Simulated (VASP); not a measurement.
# LiRh (Fd-3m) in VASP: a series of runs

Runs on LiRh. Level: PBE. Tasks: single point, relaxation of cell and atoms.

Program: VASP 6.6.1. These are calculated values, not measurements. Logs are shortened: lines on timing, memory, paths and dates and some standing lists are left out, and cuts for length are marked.

## Step 1: The cell of the first run

Symmetry: Fd-3m, No. 227, cubic system. The conventional cell has a = 5.974 Å, b = 5.974 Å, c = 5.974 Å, α = 90.00°, β = 90.00°, γ = 90.00°. Within 3.4 Å of Li (site symmetry -43m) lie 10 Rh at 2.59 to 2.99 Å and 4 Li at 2.59 Å. Rh (site symmetry -43m) has 10 Li at 2.59 to 2.99 Å and 4 Rh at 2.59 Å within 3.4 Å.

The cell was generated, and may not be a known phase.

## Step 2: Single point, PBE, collinear spin, ferromagnetic start

File INCAR:

```
SYSTEM = LiRh
PREC     = Accurate       ! precision mode
ENCUT    = 520            ! plane-wave cutoff, eV
EDIFF    = 1E-6           ! SCF threshold, eV
ISMEAR   = 0              ! smearing method
SIGMA    = 0.1            ! smearing width, eV
LREAL    = .FALSE.        ! projectors in reciprocal space
LASPH    = .TRUE.         ! aspherical terms in the spheres
NELM     = 150            ! most SCF steps
ALGO     = Normal         ! electronic algorithm
ISIF     = 2              ! what is computed and relaxed
LWAVE    = .FALSE.        ! write WAVECAR
LCHARG   = .FALSE.        ! write CHGCAR
ISPIN    = 2              ! spin polarisation
MAGMOM   = 0 0 0.34 0.34  ! initial moments
LORBIT   = 11             ! projections on sites
LMAXMIX  = 4              ! l up to which the mixer works
GGA      = PE             ! functional
NBANDS   = 30             ! bands
```

File KPOINTS:

```
Automatic mesh
0
G
  14 14 14
  0 0 0
```

File POSCAR:

```
LiRh
1.0
    0.0000000000      2.9869739265      2.9869739265
    2.9869739265      0.0000000000      2.9869739265
    2.9869739265      2.9869739265      0.0000000000
Li Rh
2 2
Direct
    0.0000000000      0.0000000000      0.0000000000
    0.2500000000      0.2500000000      0.2500000000
    0.5000000000      0.5000000000      0.5000000000
    0.7500000000      0.7500000000      0.7500000000
```

Potentials or basis: VASP PAW PBE potentials, release 64 (Li_sv, Rh_pv).

The run is started by

```bash
> cat potpaw_PBE.64/Li_sv/POTCAR potpaw_PBE.64/Rh_pv/POTCAR > POTCAR
> mpirun -np 1 vasp_std > vasp.out
```

OUTCAR:

```text
SYSTEM = LiRh
   PREC = Accurate
   ENCUT = 520
   EDIFF = 1E-6
   ISMEAR = 0
   LREAL = .FALSE.
   LASPH = .TRUE.
   NELM = 150
   ISIF = 2
   ISPIN = 2
   LORBIT = 11
   GGA = PE

 ion  position               nearest neighbor table
   1  0.000  0.000  0.000-   2 2.59   4 2.59   4 2.59   4 2.59   4 2.59   2 2.59   2 2.59   2 2.59

   2  0.250  0.250  0.250-   1 2.59   3 2.59   1 2.59   1 2.59   1 2.59   3 2.59   3 2.59   3 2.59

   3  0.500  0.500  0.500-   2 2.59   4 2.59   2 2.59   2 2.59   2 2.59   4 2.59   4 2.59   4 2.59

   4  0.750  0.750  0.750-   1 2.59   3 2.59   3 2.59   3 2.59   3 2.59   1 2.59   1 2.59   1 2.59

  LATTYP: Found a face centered cubic cell.
 ALAT       =     5.9739478530

  Lattice vectors:

 A1 = (   0.0000000000,   2.9869739265,   2.9869739265)
 A2 = (   2.9869739265,   0.0000000000,   2.9869739265)
 A3 = (   2.9869739265,   2.9869739265,   0.0000000000)

Analysis of symmetry for initial positions (statically):
=====================================================================
 Subroutine PRICEL returns:
 Original cell was already a primitive cell.

 Routine SETGRP: Setting up the symmetry group for a
 face centered cubic supercell.

 Subroutine GETGRP returns: Found 48 space group operations
 (whereof 24 operations were pure point group operations)
 out of a pool of 48 trial point group operations.

The static configuration has the point symmetry T_d .
 The point group associated with its full space group is O_h .

Analysis of symmetry for dynamics (positions and initial velocities):
=====================================================================
 Subroutine PRICEL returns:
 Original cell was already a primitive cell.

 Routine SETGRP: Setting up the symmetry group for a
 face centered cubic supercell.

 Subroutine GETGRP returns: Found 48 space group operations
 (whereof 24 operations were pure point group operations)
 out of a pool of 48 trial point group operations.

The dynamic configuration has the point symmetry T_d .
 The point group associated with its full space group is O_h .

Analysis of structural, dynamic, and magnetic symmetry:
=====================================================================
 Subroutine PRICEL returns:
 Original cell was already a primitive cell.

 Routine SETGRP: Setting up the symmetry group for a
 face centered cubic supercell.

 Subroutine GETGRP returns: Found 48 space group operations
 (whereof 24 operations were pure point group operations)
 out of a pool of 48 trial point group operations.

The overall configuration has the point symmetry T_d .
 The point group associated with its full space group is O_h .

 Subroutine INISYM returns: Found 48 space group operations
 (whereof 24 operations are pure point group operations),
 and found     1 'primitive' translations

----------------------------------------------------------------------------------------

                                     Primitive cell

  volume of cell :      53.2996

  direct lattice vectors                    reciprocal lattice vectors
     0.000000000  2.986973927  2.986973927    -0.167393493  0.167393493  0.167393493
     2.986973927  0.000000000  2.986973927     0.167393493 -0.167393493  0.167393493
     2.986973927  2.986973927  0.000000000     0.167393493  0.167393493 -0.167393493

  length of vectors
     4.224219037  4.224219037  4.224219037     0.289934035  0.289934035  0.289934035

  position of ions in fractional coordinates (direct lattice)
     0.000000000  0.000000000  0.000000000
     0.250000000  0.250000000  0.250000000
     0.500000000  0.500000000  0.500000000
     0.750000000  0.750000000  0.750000000

  ion indices of the primitive-cell ions
   primitive index   ion index
                 1           1
                 2           2
                 3           3
                 4           4

----------------------------------------------------------------------------------------

 KPOINTS: Automatic mesh

Automatic generation of k-mesh.
 Grid dimensions read from file:
 generate k-points for:   14   14   14

 Generating k-lattice:

  Cartesian coordinates                     Fractional coordinates (reciprocal lattice)
    -0.011956678  0.011956678  0.011956678     0.071428571  0.000000000  0.000000000
     0.011956678 -0.011956678  0.011956678     0.000000000  0.071428571  0.000000000
     0.011956678  0.011956678 -0.011956678     0.000000000  0.000000000  0.071428571

  Length of vectors
     0.020709574  0.020709574  0.020709574

  Shift w.r.t. Gamma in fractional coordinates (k-lattice)
     0.000000000  0.000000000  0.000000000

 Subroutine IBZKPT returns following result:
 ===========================================

 Found    104 irreducible k-points:

 Following reciprocal coordinates:
            Coordinates               Weight
  0.000000  0.000000  0.000000      1.000000
  0.071429  0.000000  0.000000      8.000000
  0.142857  0.000000  0.000000      8.000000
  0.214286  0.000000  0.000000      8.000000
  0.285714  0.000000  0.000000      8.000000
  0.357143  0.000000  0.000000      8.000000
[... 16 lines left out ...]
  0.214286  0.142857  0.000000     24.000000
  0.285714  0.142857  0.000000     24.000000
 [... further k-points ...]
   k-points           NKPTS =    104   k-points in BZ     NKDIM =    104   number of bands    NBANDS=     30
   number of dos      NEDOS =    301   number of ions     NIONS =      4
   total plane-waves  NPLWV =  32768
   dimension x,y,z NGX =    32 NGY =   32 NGZ =   32
   dimension x,y,z NGXF=    64 NGYF=   64 NGZF=   64
   ions per type =               2   2
   NGX,Y,Z   is equivalent  to a cutoff of  12.59, 12.59, 12.59 a.u.
   NGXF,Y,Z  is equivalent  to a cutoff of  25.19, 25.19, 25.19 a.u.
 SYSTEM =  LiRh
   PREC   = accura    normal or accurate (medium, high low for compatibility)
   ISTART =      0    job   : 0-new  1-cont  2-samecut
   ICHARG =      2    charge: 1-file 2-atom 10-const
   ISPIN  =      2    spin polarized calculation?
   LNONCOLLINEAR =      F non collinear calculations
   LSORBIT =      F    spin-orbit coupling
   LASPH  =      T    aspherical Exc in radial PAW
   ENCUT  =  520.0 eV  38.22 Ry    6.18 a.u.   7.85  7.85  7.85*2*pi/ulx,y,z
   NELM   =    150;   NELMIN=  2; NELMDL= -5     # of ELM steps
   EDIFF  = 0.1E-05   stopping-criterion for ELM
   LREAL  =      F    real-space projection
   EDIFFG = 0.1E-04   stopping-criterion for IOM
   NSW    =      0    number of steps for IOM
   IBRION =     -1    ionic relax: 0-MD 1-quasi-New 2-CG
   NFREE  =      0    steps in history (QN), initial steepest desc. (CG)
   ISIF   =      2    stress and relaxation
   ISYM   =      2    0-nonsym 1-usesym 2-fastsym
   POTIM  = 0.5000    time-step for ionic-motion
   TEBEG  =    0.0;   TEEND  =   0.0 temperature during run
   PSTRESS=    0.0 pullay stress
   NELECT =      36.0000    total number of electrons
   NUPDOWN=      -1.0000    fix difference up-down
   EMIN   =  10.00;   EMAX   =-10.00  energy-range for DOS
   EFERMI =   0.00;   METHOD = LEGACY
   ISMEAR =     0;   SIGMA  =   0.10  broadening in eV -4-tet -1-fermi 0-gaus
   EFERMI_NEDOS =   21; number of points for ismear=-14 and -15
   IALGO  =     38    algorithm
   IMIX   =      4    mixing-type and parameters
     AMIX     =   0.40;   BMIX     =  1.00
     AMIX_MAG =   1.60;   BMIX_MAG =  1.00
  volume/ion in A,a.u.               =      13.32        89.92
  Fermi-wavevector in a.u.,A,eV,Ry     =   1.436374  2.714353 28.071140  2.063171
  Thomas-Fermi vector in A             =   2.555569
   LORBIT       =     11    0 simple, 1 ext, 2 COOP (PROOUT), +10 PAW based schemes
   GGA     = PE    functional components
   LHFCALC =     F    Hartree Fock is set to
   AEXX    =    0.0000 exact exchange contribution
   IVDW    =     0    specifies the selected vdW correction
   LEPSILON=     F    determine dielectric tensor
   LRPA    =     F    only Hartree local field effects (RPA)
 spin polarized calculation
 Gauss-broadening in eV      SIGMA  =   0.10
  energy-cutoff  :      520.00
  volume of cell :       53.30
 maximum number of plane-waves:      1459
   NGX = 15   NGY = 15   NGZ = 15

 number of electron      36.0000013 magnetization       0.0069956

 number of electron      36.0000013 magnetization      -0.0010490

 Free energy of the ion-electron system (eV)
  ---------------------------------------------------
  ext. energy  EPLUGINS =         0.00000000
  ---------------------------------------------------
  free energy    TOTEN  =       -18.66406021 eV

  energy without entropy =      -18.63832507  energy(sigma->0) =      -18.65119264

 E-fermi :   6.6081     XC(G=0): -11.2901

 val. band max:        6.6066125390   @ k =  -0.3571   0.5000   0.1429
 cond. band min:       6.6130172313   @ k =  -0.3571   0.2857   0.0000
 fundamental gap:      0.0064046923
 Fermi energy:         6.6081105698

 spin component 1

 k-point     1 :       0.0000    0.0000    0.0000
  band No.  band energies     occupation
      1     -39.6951      1.00000
      2     -39.6951      1.00000
      3     -39.6951      1.00000
      4     -39.4012      1.00000
      5     -39.4012      1.00000
      6     -39.4012      1.00000
[... 781 lines left out ...]
     29      20.1797      0.00000
     30      21.8419      0.00000

 [... further k-points ...]

 spin component 2

 k-point     1 :       0.0000    0.0000    0.0000
  band No.  band energies     occupation
      1     -39.6955      1.00000
      2     -39.6955      1.00000
      3     -39.6955      1.00000
      4     -39.4016      1.00000
      5     -39.4016      1.00000
      6     -39.4016      1.00000
[... 781 lines left out ...]
     29      20.1796      0.00000
     30      21.8418      0.00000

 [... further k-points ...]

------------------------ aborting loop because EDIFF is reached ----------------------------------------

  FORCE on cell =-STRESS in cart. coord.  units (eV):
  Direction    XX          YY          ZZ          XY          YZ          ZX
  --------------------------------------------------------------------------------------
  -------------------------------------------------------------------------------------
  Total       -0.0128646     -0.0128646     -0.0128646      0.0000000      0.0000000      0.0000000
  in kB       -0.3867074     -0.3867074     -0.3867074      0.0000000      0.0000000      0.0000000
  external PRESSURE =      -0.3867074 kB  Pullay stress =       0.0000000 kB

 VOLUME and BASIS-vectors are now :
 -----------------------------------------------------------------------------
  energy-cutoff  :      520.00
  volume of cell :       53.30
      direct lattice vectors                 reciprocal lattice vectors
     0.000000000  2.986973927  2.986973927    -0.167393493  0.167393493  0.167393493
     2.986973927  0.000000000  2.986973927     0.167393493 -0.167393493  0.167393493
     2.986973927  2.986973927  0.000000000     0.167393493  0.167393493 -0.167393493

 POSITION                                       TOTAL-FORCE (eV/Angst)
 -----------------------------------------------------------------------------------
      0.00000      0.00000      0.00000        -0.000000      0.000000     -0.000000
      1.49349      1.49349      1.49349        -0.000000      0.000000     -0.000000
      2.98697      2.98697      2.98697         0.000000      0.000000      0.000000
      4.48046      4.48046      4.48046         0.000000     -0.000000     -0.000000
 -----------------------------------------------------------------------------------
    total drift:                                0.000000     -0.000000      0.000000

  FREE ENERGIE OF THE ION-ELECTRON SYSTEM (eV)
  ---------------------------------------------------
  free  energy   TOTEN  =       -18.6640602135 eV

  energy  without entropy=      -18.6383250737  energy(sigma->0) =      -18.65119264

 total charge

# of ion       s       p       d       tot
------------------------------------------
    1        2.042   0.076   0.000   2.118
    2        2.042   0.076   0.000   2.118
    3        0.420   6.206   7.137  13.762
    4        0.420   6.206   7.137  13.762
--------------------------------------------------
tot          4.923  12.563  14.273  31.759

 magnetization (x)

# of ion       s       p       d       tot
------------------------------------------
    1        0.000   0.000   0.000   0.000
    2        0.000   0.000   0.000   0.000
    3        0.000   0.000  -0.001  -0.001
    4        0.000   0.000  -0.001  -0.001
--------------------------------------------------
tot          0.000   0.000  -0.001  -0.001
```

It took 5.9 min on 1 thread of Intel Xeon 6975P-C (Granite Rapids), shared host; peak memory 0.36 GiB.

What came out:

```
Free energy                                           : -18.6641 eV
Band gap on the k mesh                                : zero (filled and empty bands overlap)
Net moment                                            : 0.00 μB per cell
Valence electrons inside the program's atomic spheres : Li 2.12; Rh 13.76
```

Caveat: the cutoff is under 1.25 times the usual one of these potentials, so pressure, stress and relaxed cells hold a basis-set (Pulay) error.

## Step 3: Single point, PBE

This run uses another cell than the first one, of 13.36 Å³/atom.

File INCAR:

```
ALGO = Normal ; EDIFF = 1E-7
ENCUT = 520 ; GGA = PE
ISIF = 2 ; ISMEAR = 0
LASPH = True ; LCHARG = False
LREAL = False ; LWAVE = False
NBANDS = 26 ; NELM = 100
PREC = Accurate ; SIGMA = 0.1
```

File KPOINTS:

```
k-points
0
Gamma
  6 6 6
```

File POSCAR:

```
LiRh
1.0
    0.0000000000      2.9893478676      2.9893478676
    2.9893478676      0.0000000000      2.9893478676
    2.9893478676      2.9893478676      0.0000000000
Li Rh
2 2
Direct
    0.5000000000      0.5000000000      0.5000000000
    0.7500000000      0.7500000000      0.7500000000
    0.0000000000      0.0000000000      0.0000000000
    0.2500000000      0.2500000000      0.2500000000
```

Potentials or basis: VASP PAW PBE potentials, release 64 (Li_sv, Rh_pv).

The run is started by

```bash
> cat potpaw_PBE.64/Li_sv/POTCAR potpaw_PBE.64/Rh_pv/POTCAR > POTCAR
> mpirun -np 1 vasp_std > vasp.out
```

It took 23 s on 1 thread of Intel Xeon 6975P-C (Granite Rapids), shared host; peak memory 0.17 GiB.

The run converged. Its results:

```yaml
Free_energy: -18.6666 eV
Band_gap_on_the_k_mesh: zero (bands 18 and 19 overlap by 0.37 eV)
```

Levels at points of the mesh, in eV from the Fermi level:
```csv
k point,band 14,band 15,band 16,band 17,band 18,band 19,band 20,band 21,band 22,band 23
"(0.00, 0.00, 0.00)",-3.24,-1.71,-1.71,-1.71,0.07,0.07,6.76,6.76,6.76,8.42
"(0.50, 0.00, 0.00)",-3.20,-1.52,-0.95,-0.95,-0.30,-0.30,0.41,5.77,5.77,7.04
"(0.50, 0.50, 0.00)",-2.66,-1.73,-1.73,-0.14,-0.14,0.93,0.93,1.08,1.08,8.35
```

Caveat: the cutoff is under 1.25 times the usual one of these potentials, so pressure, stress and relaxed cells hold a basis-set (Pulay) error.

[end of part 1 of 2]

The gap in the log of VASP goes by the Fermi energy; the results here count the filled bands.